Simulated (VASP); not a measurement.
# Ta3Ru (Fm-3m) in VASP: single point with PBEsol

Aim: the single point of Ta3Ru with PBEsol.

All numbers are computed with VASP 6.6.1; they aren't measurements. Logs are shortened: lines on timing, memory, paths and dates and some standing lists are left out, and cuts for length are marked.

## (1) The cell of the first run

Symmetry: Fm-3m, No. 225, cubic system. The conventional cell has a = 6.390 Å, b = 6.390 Å, c = 6.390 Å, α = 90.00°, β = 90.00°, γ = 90.00°. Ru (site symmetry m-3m) has 14 Ta at 2.77 to 3.20 Å within 3.6 Å. Within 3.6 Å of Ta (site symmetry m-3m) lie 8 Ta at 2.77 Å and 6 Ru at 3.20 Å. Ta (site symmetry -43m) has 4 Ru at 2.77 Å and 10 Ta at 2.77 to 3.20 Å within 3.6 Å.

## (2) Single point, PBEsol

Input file INCAR:

```
SYSTEM = Ta3Ru
ALGO = Normal
EDIFF = 1E-6
ENCUT = 500
GGA = PS
GGA_COMPAT = .FALSE.
ISIF = 2
ISMEAR = -1
LASPH = .TRUE.
LCHARG = .FALSE.
LREAL = .FALSE.
LWAVE = .FALSE.
NBANDS = 32
NELM = 120
PREC = Accurate
SIGMA = 0.05
```

Input file KPOINTS:

```
k-points
0
G
  6 6 6
  0 0 0
```

Input file POSCAR:

```
Ta3Ru
1.0
    0.0000000000      3.1950567010      3.1950567010
    3.1950567010      0.0000000000      3.1950567010
    3.1950567010      3.1950567010      0.0000000000
Ru Ta
1 3
Direct
    0.0000000000      0.0000000000      0.0000000000
    0.5000000000      0.5000000000      0.5000000000
    0.2500000000      0.2500000000      0.2500000000
    0.7500000000      0.7500000000      0.7500000000
```

Potentials or basis: VASP PAW PBE potentials, release 64 (Ru_pv, Ta_pv).

Launch:

```sh
$ cat potpaw_PBE.64/Ru_pv/POTCAR potpaw_PBE.64/Ta_pv/POTCAR > POTCAR
$ mpirun -np 1 vasp_std > vasp.out
```

OUTCAR:

```text
SYSTEM = Ta3Ru
   EDIFF = 1E-6
   ENCUT = 500
   GGA = PS
   ISIF = 2
   ISMEAR = -1
   LASPH = .TRUE.
   LREAL = .FALSE.
   NELM = 120
   PREC = Accurate

 ion  position               nearest neighbor table
   1  0.000  0.000  0.000-   4 2.77   4 2.77   4 2.77   3 2.77   3 2.77   3 2.77   4 2.77   3 2.77
                             2 3.20   2 3.20   2 3.20   2 3.20   2 3.20   2 3.20
   2  0.500  0.500  0.500-   3 2.77   3 2.77   3 2.77   4 2.77   4 2.77   4 2.77   4 2.77   3 2.77
                             1 3.20   1 3.20   1 3.20   1 3.20   1 3.20   1 3.20
   3  0.250  0.250  0.250-   1 2.77   1 2.77   1 2.77   2 2.77   2 2.77   2 2.77   2 2.77   1 2.77
                             4 3.20   4 3.20   4 3.20   4 3.20   4 3.20   4 3.20
   4  0.750  0.750  0.750-   2 2.77   2 2.77   2 2.77   1 2.77   1 2.77   1 2.77   2 2.77   1 2.77
                             3 3.20   3 3.20   3 3.20   3 3.20   3 3.20   3 3.20

  LATTYP: Found a face centered cubic cell.
 ALAT       =     6.3901134020

  Lattice vectors:

 A1 = (   0.0000000000,   3.1950567010,   3.1950567010)
 A2 = (   3.1950567010,   0.0000000000,   3.1950567010)
 A3 = (   3.1950567010,   3.1950567010,   0.0000000000)

Analysis of symmetry for initial positions (statically):
=====================================================================
 Subroutine PRICEL returns:
 Original cell was already a primitive cell.

 Routine SETGRP: Setting up the symmetry group for a
 face centered cubic supercell.

 Subroutine GETGRP returns: Found 48 space group operations
 (whereof 48 operations were pure point group operations)
 out of a pool of 48 trial point group operations.

The static configuration has the point symmetry O_h .

Analysis of symmetry for dynamics (positions and initial velocities):
=====================================================================
 Subroutine PRICEL returns:
 Original cell was already a primitive cell.

 Routine SETGRP: Setting up the symmetry group for a
 face centered cubic supercell.

 Subroutine GETGRP returns: Found 48 space group operations
 (whereof 48 operations were pure point group operations)
 out of a pool of 48 trial point group operations.

The dynamic configuration has the point symmetry O_h .

 Subroutine INISYM returns: Found 48 space group operations
 (whereof 48 operations are pure point group operations),
 and found     1 'primitive' translations

----------------------------------------------------------------------------------------

                                     Primitive cell
[... 86 lines left out ...]
   EDIFF  = 0.1E-05   stopping-criterion for ELM
   LREAL  =      F    real-space projection
   EDIFFG = 0.1E-04   stopping-criterion for IOM
   NSW    =      0    number of steps for IOM
   IBRION =     -1    ionic relax: 0-MD 1-quasi-New 2-CG
   NFREE  =      0    steps in history (QN), initial steepest desc. (CG)
   ISIF   =      2    stress and relaxation
   ISYM   =      2    0-nonsym 1-usesym 2-fastsym
   POTIM  = 0.5000    time-step for ionic-motion
   TEBEG  =    0.0;   TEEND  =   0.0 temperature during run
   PSTRESS=    0.0 pullay stress
   NELECT =      47.0000    total number of electrons
   NUPDOWN=      -1.0000    fix difference up-down
   EMIN   =  10.00;   EMAX   =-10.00  energy-range for DOS
   EFERMI =   0.00;   METHOD = LEGACY
   ISMEAR =    -1;   SIGMA  =   0.05  broadening in eV -4-tet -1-fermi 0-gaus
   EFERMI_NEDOS =   21; number of points for ismear=-14 and -15
   IALGO  =     38    algorithm
   IMIX   =      4    mixing-type and parameters
     AMIX     =   0.40;   BMIX     =  1.00
     AMIX_MAG =   1.60;   BMIX_MAG =  1.00
  volume/ion in A,a.u.               =      16.31       110.05
  Fermi-wavevector in a.u.,A,eV,Ry     =   1.467638  2.773433 29.306414  2.153961
  Thomas-Fermi vector in A             =   2.583232
   LORBIT       =      0    0 simple, 1 ext, 2 COOP (PROOUT), +10 PAW based schemes
   GGA     = PS    functional components
   LHFCALC =     F    Hartree Fock is set to
   AEXX    =    0.0000 exact exchange contribution
   IVDW    =     0    specifies the selected vdW correction
   LEPSILON=     F    determine dielectric tensor
   LRPA    =     F    only Hartree local field effects (RPA)
 non-spin polarized calculation
  energy-cutoff  :      500.00
  volume of cell :       65.23
 maximum number of plane-waves:      1676
 NGX is ok and might be reduce to    36
   NGX = 17   NGY = 17   NGZ = 17

 number of electron      46.9999999 magnetization

 Free energy of the ion-electron system (eV)
  ---------------------------------------------------
  ext. energy  EPLUGINS =         0.00000000
  ---------------------------------------------------
  free energy    TOTEN  =       -48.69064838 eV

  energy without entropy =      -48.67380172  energy(sigma->0) =      -48.68222505

 E-fermi :   7.3640     XC(G=0): -13.2385

 val. band max:        7.3412302488   @ k =   0.5000   0.3333   0.1667
 cond. band min:       7.4608967683   @ k =  -0.3333   0.5000   0.1667
 fundamental gap:      0.1196665195
 Fermi energy:         7.3639709521

 k-point     1 :       0.0000    0.0000    0.0000
  band No.  band energies     occupation
      1     -35.3928      2.00000
      2     -35.3928      2.00000
      3     -35.3928      2.00000
      4     -26.7572      2.00000
      5     -26.7572      2.00000
      6     -26.7572      2.00000
[... 549 lines left out ...]
     31      11.3451      0.00000
     32      11.9348      0.00000

------------------------ aborting loop because EDIFF is reached ----------------------------------------

  FORCE on cell =-STRESS in cart. coord.  units (eV):
  Direction    XX          YY          ZZ          XY          YZ          ZX
  --------------------------------------------------------------------------------------
  -------------------------------------------------------------------------------------
  Total        0.0992581      0.0992581      0.0992581     -0.0000000      0.0000000      0.0000000
  in kB        2.4378705      2.4378705      2.4378705     -0.0000000      0.0000000      0.0000000
  external PRESSURE =       2.4378705 kB  Pullay stress =       0.0000000 kB

 VOLUME and BASIS-vectors are now :
 -----------------------------------------------------------------------------
  energy-cutoff  :      500.00
  volume of cell :       65.23
      direct lattice vectors                 reciprocal lattice vectors
     0.000000000  3.195056701  3.195056701    -0.156491745  0.156491745  0.156491745
     3.195056701  0.000000000  3.195056701     0.156491745 -0.156491745  0.156491745
     3.195056701  3.195056701  0.000000000     0.156491745  0.156491745 -0.156491745

 POSITION                                       TOTAL-FORCE (eV/Angst)
 -----------------------------------------------------------------------------------
      0.00000      0.00000      0.00000        -0.000000     -0.000000     -0.000000
      3.19506      3.19506      3.19506        -0.000000     -0.000000     -0.000000
      1.59753      1.59753      1.59753         0.000000     -0.000000      0.000000
      4.79259      4.79259      4.79259         0.000000      0.000000     -0.000000
 -----------------------------------------------------------------------------------
    total drift:                                0.000000      0.000000      0.000000

  FREE ENERGIE OF THE ION-ELECTRON SYSTEM (eV)
  ---------------------------------------------------
  free  energy   TOTEN  =       -48.6906483846 eV

  energy  without entropy=      -48.6738017162  energy(sigma->0) =      -48.68222505
```

OSZICAR:

```text
N       E                     dE             d eps       ncg     rms          rms(c)
DAV:   1     0.465443337618E+03    0.46544E+03   -0.25293E+04  1024   0.148E+03
DAV:   2    -0.341065388925E+02   -0.49955E+03   -0.48294E+03  1144   0.464E+02
DAV:   3    -0.510055587663E+02   -0.16899E+02   -0.16415E+02  1320   0.822E+01
DAV:   4    -0.512679670970E+02   -0.26241E+00   -0.26192E+00  1144   0.974E+00
DAV:   5    -0.512749893489E+02   -0.70223E-02   -0.70178E-02  1336   0.138E+00    0.301E+01
DAV:   6    -0.502729443430E+02    0.10020E+01   -0.94589E+00  1120   0.241E+01    0.145E+01
DAV:   7    -0.493340492524E+02    0.93890E+00   -0.69405E+00  1200   0.192E+01    0.114E+01
DAV:   8    -0.486969857223E+02    0.63706E+00   -0.16666E+00  1080   0.949E+00    0.166E+00
DAV:   9    -0.486930923268E+02    0.38934E-02   -0.58001E-02  1304   0.186E+00    0.948E-01
DAV:  10    -0.486906399503E+02    0.24524E-02   -0.56485E-03  1248   0.689E-01    0.196E-01
DAV:  11    -0.486906591724E+02   -0.19222E-04   -0.29738E-04  1288   0.134E-01    0.382E-02
DAV:  12    -0.486906496905E+02    0.94818E-05   -0.39187E-05  1248   0.486E-02    0.149E-02
DAV:  13    -0.486906482911E+02    0.13994E-05   -0.41784E-06  1168   0.189E-02    0.163E-03
DAV:  14    -0.486906483846E+02   -0.93489E-07   -0.18855E-07   704   0.299E-03
   1 F= -.48690648E+02 E0= -.48682225E+02  d E =-.168467E-01
```

stdout:

```text
POSCAR found type information on POSCAR RuTa
 POSCAR found :  2 types and       4 ions
 scaLAPACK will be used
 -----------------------------------------------------------------------------
|                                                                             |
|                                                                             |
|     You enforced a specific xc type in the INCAR file but a different       |
|     I HOPE YOU KNOW WHAT YOU ARE DOING!                                     |
|                                                                             |
 -----------------------------------------------------------------------------

 LDA part: xc-table for (Slater+PW92), standard interpolation
 POSCAR, INCAR and KPOINTS ok, starting setup
 FFT: planning ... GRIDC
 FFT: planning ... GRID_SOFT
 FFT: planning ... GRID
 WAVECAR not read
 entering main loop
```

It took 33 s on 1 thread of Intel Xeon 8481C, shared host; peak memory 0.22 GiB.

Results:

```yaml
Free_energy: -48.6906 eV
Pressure: 0.2 GPa
Band_gap_on_the_k_mesh: zero (an odd number of electrons rules out a gap without spin polarisation)
```

Caveat: the PAW data sets were made with another functional, which shifts forces and pressure a little; spin-orbit coupling is left out, which moves the levels of the heavy elements.

The gap in the log of VASP goes by the Fermi energy; the results here count the filled bands.